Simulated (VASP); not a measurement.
**EuN: single point with PBE+U**

The system is EuN.

```
Eu N
1.0
     0.00000    2.50700    2.50700
     2.50700    0.00000    2.50700
     2.50700    2.50700    0.00000
Eu N
1 1
Cartesian
  2.5070 2.5070 2.5070
  0.0000 0.0000 0.0000
```

The cell comes from a database or a generator and needn't be the stable form of this composition.

```
Program             : VASP 6.6.1
Task                : single point
Functional          : PBE
Potentials or basis : VASP PAW PBE potentials, release 64 (Eu, N)
Cutoff              : 520 eV
k mesh              : 7 × 7 × 7
Occupations         : gaussian, width 0.05 eV
Spin                : collinear spin, typed start
Starting moments    : [6.0, 0.0] μB
Hubbard terms       : Eu f U = 5.0 eV
```

The pressure is 8.1 GPa. The band gap on the k mesh is none (metal or under the smearing width) and the net moment is 6.00 μB per cell. The site moments are Eu +6.32; N -0.41 μB and the valence electrons inside the program's atomic spheres are Eu 14.80; N 3.62.

Levels at points of the mesh, in eV from the Fermi level:
Spin up:
| k point | band 11 | band 12 | band 13 | band 14 | band 15 | band 16 |
| --- | --- | --- | --- | --- | --- | --- |
| (0.00, 0.00, 0.00) | -1.06 | -1.06 | 1.61 | 1.61 | 1.61 | 3.79 |
Spin down:
```csv
k point,band 6,band 7,band 8,band 9,band 10,band 11
"(0.00, 0.00, 0.00)",-0.18,-0.18,-0.18,4.58,4.58,4.58
```

Eigenvalues of the final occupation matrices:
```tsv
site	spin	trace	eigenvalues
site 1 f	1	6.43	0.85 0.85 0.85 0.97 0.97 0.97 0.97
site 1 f	2	0.04	0.00 0.00 0.00 0.00 0.01 0.01 0.01
```

It took 30 s on 1 thread of Intel(R) Xeon(R) 6975P-C (Granite Rapids), on a shared host, peak memory 0.19 GiB.

Caveat: spin-orbit coupling is left out, which moves the levels of the heavy elements; a cell with one magnetic atom can't hold antiferromagnetic order, which such compounds often take. The state reached can hang on the start; a lower one may exist.
